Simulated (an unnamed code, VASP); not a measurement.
**GaAsCl2 in VASP and in the unnamed code**

```xyz
4
Lattice="4.0340 0.0000 0.0000 -2.0170 3.5648 0.0000 0.0000 0.0000 34.3067" Properties=species:S:1:pos:R:3 pbc="T T T"
Ga    0.0000    2.0791   16.4137
As    2.0170    0.8876   15.6507
Cl    0.0000    2.8150   18.4622
Cl    2.0170    1.3480   13.5033
```

Change from the starting cell: strain along x -0.020, atoms relaxed.

Alike in both runs: functional PBE; dispersion D3(BJ); k mesh 9 × 9 × 1; occupations gaussian, width 0.02 eV; no spin polarisation.

The unnamed code relaxed the structure, and its values are those at the end. VASP's run is a single point on that final structure, the one shown.

|  | VASP | unnamed code |
| --- | --- | --- |
| version | VASP 6.6.1 | unnamed code |
| potentials or method | VASP PAW PBE potentials, release 64 (Ga_d, As, Cl) | scalar-relativistic, plane waves, PAW |
| plane-wave cutoff (eV) | 520 | 420 |
| valence electrons in the cell | 32 | 42 |

The unnamed code gave:

```
gap on the k mesh at the Fermi level (eV) : 1.15
least direct gap on the mesh (eV)         : 1.15
rms of the force components (eV/Å)        : 0.001
```

Problem. Estimate VASP's values.

Solution. gap on the k mesh at the Fermi level (eV): 1.16; least direct gap on the mesh (eV): 1.16; rms of the force components (eV/Å): 0.011.

With one functional, cell and mesh, what is left measures potentials, basis and numerics. The two sets of potentials don't hold the same shells in valence. The unnamed code warned: «stress_scf_threshold_loose».
